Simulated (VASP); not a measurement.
Given:

```
CeO2
1.0
    0.00000     2.71741     2.71741
    2.71741     0.00000     2.71741
    2.71741     2.71741     0.00000
Ce O
1 2
Direct
  0.00000   0.00000   0.00000
  0.25000   0.25000   0.25000
  0.75000   0.75000   0.75000
```

Level of theory: r2SCAN meta-GGA, VASP's PBE PAW potentials (set 64) (plane waves; VASP 6.6.1). Settings: 600 eV cut-off, 10×10×10 Γ-centred mesh, Gaussian smearing of 0.050 eV, potentials Ce O.

Each row applies one change to this cell, which was relaxed at other settings and keeps the small stress of the first row; at a fixed cut-off the stress holds a Pulay part, so it need not integrate to ΔE exactly. Stress is in GPa, positive when the cell is compressed; gaps are those on the k-mesh, and 0.00 means metallic.

| change | ΔE (meV/atom) | σxx | σyy | σzz | largest shear component, with its sign (GPa) | largest force (eV/Å) | gap (eV) |
|---|---|---|---|---|---|---|---|
| none | 0.0 | 0.05 | 0.05 | 0.05 | 0.00 | 0.000 | 2.19 |
| isotropic strain of +0.5 % | 1.2 | -2.73 | -2.73 | -2.73 | 0.00 | 0.000 | 2.14 |
| isotropic strain of -0.5 % | 2.4 | 3.03 | 3.03 | 3.03 | 0.00 | 0.000 | 2.25 |
| isotropic strain of +1.0 % | 5.9 | -5.31 | -5.31 | -5.31 | 0.00 | 0.000 | 2.10 |
| isotropic strain of -1.0 % | 8.6 | 6.22 | 6.22 | 6.22 | 0.00 | 0.000 | 2.30 |
| isotropic strain of +1.5 % | 13.8 | -7.72 | -7.72 | -7.72 | 0.00 | 0.000 | 2.05 |
| isotropic strain of -1.5 % | 18.8 | 9.67 | 9.67 | 9.67 | 0.00 | 0.000 | 2.35 |
| isotropic strain of +2.0 % | 24.8 | -9.92 | -9.92 | -9.92 | 0.00 | 0.000 | 2.00 |
| isotropic strain of -2.0 % | 33.1 | 13.34 | 13.34 | 13.34 | 0.00 | 0.000 | 2.40 |
| isotropic strain of +2.5 % | 38.8 | -12.00 | -12.00 | -12.00 | 0.00 | 0.000 | 1.95 |
| isotropic strain of -2.5 % | 51.9 | 17.27 | 17.27 | 17.27 | 0.00 | 0.000 | 2.45 |
| isotropic strain of +3.0 % | 55.5 | -13.93 | -13.93 | -13.93 | 0.00 | 0.000 | 1.90 |
| isotropic strain of -3.0 % | 75.4 | 21.46 | 21.46 | 21.46 | 0.00 | 0.000 | 2.50 |

Failed runs are left out, and for metals the shear rows, which the mesh's noise covers.

The compound is CeO2 in the fluorite structure. The run is not spin-polarised, so no magnetic state was tried.
